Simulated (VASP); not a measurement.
Level of theory: PBE GGA, VASP's PBE PAW potentials (set 64) (plane waves; VASP 6.6.1).

VASP ran on this input.

INCAR:
```
ALGO  =  Normal
EDIFF  =  1E-6
EDIFFG  =  -0.02
ENCUT  =  500
GGA  =  PE
IBRION  =  2
ISIF  =  3
ISMEAR  =  0
LASPH  =  T
LCHARG  =  F
LMAXMIX  =  4
LREAL  =  F
LWAVE  =  F
NELM  =  100
NSW  =  40
PREC  =  Accurate
PSTRESS  =  300
SIGMA  =  0.05
SYSTEM  =  InAs
```

File POSCAR:
```
InAs
1
    0.0000000000     2.7974171402     2.7974171402
    2.7974171402    -0.0000000000     2.7974171402
    2.7974171402     2.7974171402     0.0000000000
In As
1 1
Direct
  0.0000000000   0.0000000000   0.0000000000
  0.2500000000   0.2500000000   0.2500000000
```

**KPOINTS**
```
Automatic mesh
0
Gamma
8 8 8
0 0 0
```

POTCAR, in this order: In_d As (PBE.64 set). Program: vasp_std.

The run wrote:

File OUTCAR:
```
 ion  position               nearest neighbor table
   1  0.000  0.000  0.000-   2 2.42   2 2.42   2 2.42   2 2.42
   2  0.250  0.250  0.250-   1 2.42   1 2.42   1 2.42   1 2.42
  LATTYP: Found a face centered cubic cell.
 ALAT       =     5.5948342804
 Subroutine PRICEL returns:
 Original cell was already a primitive cell.
 Subroutine GETGRP returns: Found 24 space group operations
The static configuration has the point symmetry T_d .
The dynamic configuration has the point symmetry T_d .
 Subroutine INISYM returns: Found 24 space group operations
 Subroutine IBZKPT returns following result:
 Found     29 irreducible k-points:

 Following reciprocal coordinates:
            Coordinates               Weight
  0.000000  0.000000  0.000000      1.000000
  0.125000  0.000000  0.000000      8.000000
  0.250000  0.000000  0.000000      8.000000
  0.375000  0.000000  0.000000      8.000000
  0.500000  0.000000  0.000000      4.000000
  0.125000  0.125000  0.000000      6.000000
  0.250000  0.125000  0.000000     24.000000
  0.375000  0.125000  0.000000     24.000000
  0.500000  0.125000  0.000000     24.000000
...
```

### OSZICAR
```
       N       E                     dE             d eps       ncg     rms          rms(c)
DAV:   1     0.118166481284E+03    0.11817E+03   -0.85200E+03   759   0.155E+03
DAV:   2     0.105033531332E+01   -0.11712E+03   -0.11406E+03   779   0.350E+02
DAV:   3    -0.680492178893E+01   -0.78553E+01   -0.78075E+01   979   0.926E+01
DAV:   4    -0.700171186205E+01   -0.19679E+00   -0.19665E+00   854   0.156E+01
DAV:   5    -0.701080167933E+01   -0.90898E-02   -0.90894E-02  1106   0.298E+00    0.683E+00
DAV:   6    -0.667940447567E+01    0.33140E+00   -0.47019E-01  1076   0.162E+01    0.376E+00
DAV:   7    -0.662640049505E+01    0.53004E-01   -0.24393E-01  1049   0.613E+00    0.800E-01
DAV:   8    -0.662632383423E+01    0.76661E-04   -0.25931E-02   926   0.255E+00    0.453E-01
DAV:   9    -0.662675186138E+01   -0.42803E-03   -0.15122E-03   916   0.390E-01    0.274E-01
DAV:  10    -0.662693318538E+01   -0.18132E-03   -0.42215E-04   997   0.489E-01    0.117E-01
DAV:  11    -0.662698470065E+01   -0.51515E-04   -0.19019E-04   872   0.278E-01    0.532E-02
DAV:  12    -0.662698063066E+01    0.40700E-05   -0.23580E-05  1001   0.821E-02    0.989E-03
DAV:  13    -0.662698072450E+01   -0.93840E-07   -0.41009E-06   844   0.169E-02
   1 F= 0.15711033E+01 E0= 0.15711033E+01  d E =0.157110E+01
```

### OUTCAR
```
------------------------ aborting loop because EDIFF is reached ----------------------------------------
  FORCE on cell =-STRESS in cart. coord.  units (eV):
  Direction    XX          YY          ZZ          XY          YZ          ZX
  --------------------------------------------------------------------------------------
  Total        8.1735245      8.1735245      8.1735245      0.0000000     -0.0000000      0.0000000
  in kB      299.1012735    299.1012735    299.1012735      0.0000000     -0.0000000      0.0000000
  external PRESSURE =      -0.8987265 kB  Pullay stress =     300.0000000 kB
  volume of cell :       43.78
      direct lattice vectors                 reciprocal lattice vectors
     0.000000000  2.797417140  2.797417140    -0.178736304  0.178736304  0.178736304
     2.797417140  0.000000000  2.797417140     0.178736304 -0.178736304  0.178736304
     2.797417140  2.797417140  0.000000000     0.178736304  0.178736304 -0.178736304
  FREE ENERGIE OF THE ION-ELECTRON SYSTEM (eV)
  ---------------------------------------------------
  free  energy   TOTEN  =        -6.6269807245 eV

  energy  without entropy=       -6.6269807245  energy(sigma->0) =       -6.62698072
  enthalpy is  TOTEN    =         1.5711032509 eV   P V=        8.1980839754

 reached required accuracy - stopping structural energy minimisation
```
(Selected blocks of OUTCAR.)

The compound is InAs in the zinc blende structure. It was relaxed first under an external pressure of 30 GPa. Real InAs turns into denser phases well below this pressure, so the compressed zinc blende cell is hypothetical.
